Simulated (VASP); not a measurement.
Input of a VASP 6.6.1 run:

Contents of INCAR:

```
ALGO = Normal
EDIFF = 1E-6
ENCUT = 520
GGA = CA
ISIF = 2
ISMEAR = -1
LASPH = T
LCHARG = F
LREAL = F
LWAVE = F
NBANDS = 18
NELM = 80
PREC = Accurate
SIGMA = 0.02
```

File KPOINTS:

```
k-points
0
Gamma
  6 6 6
```

The input POSCAR:

```
NiSe2
1.0
    0.0000000000      3.0028279541      3.0028279541
    3.0028279541      0.0000000000      3.0028279541
    3.0028279541      3.0028279541      0.0000000000
Ni Se
1 2
Direct
    0.0000000000      0.0000000000      0.0000000000
    0.2500000000      0.2500000000      0.2500000000
    0.7500000000      0.7500000000      0.7500000000
```

Potentials or basis: VASP PAW LDA potentials, release 64 (Ni, Se).

The run is started by

```bash
$ cat potpaw_LDA.64/Ni/POTCAR potpaw_LDA.64/Se/POTCAR > POTCAR
$ mpirun -np 1 vasp_std > vasp.out
```

Predict the pressure.

-6.1 GPa.

What does it give for the band gap on the k mesh?

None (metal or under the smearing width).

Caveat: the run has no spin polarisation. Spin polarisation is off, so any magnetic state and its effect on volume and gap are missing.

Timing: the LDA single point behind this (3 atoms in its input) took 12 s (wall time) on one MPI rank of Intel Xeon Platinum 8559C (Emerald Rapids). The host was shared with other jobs.
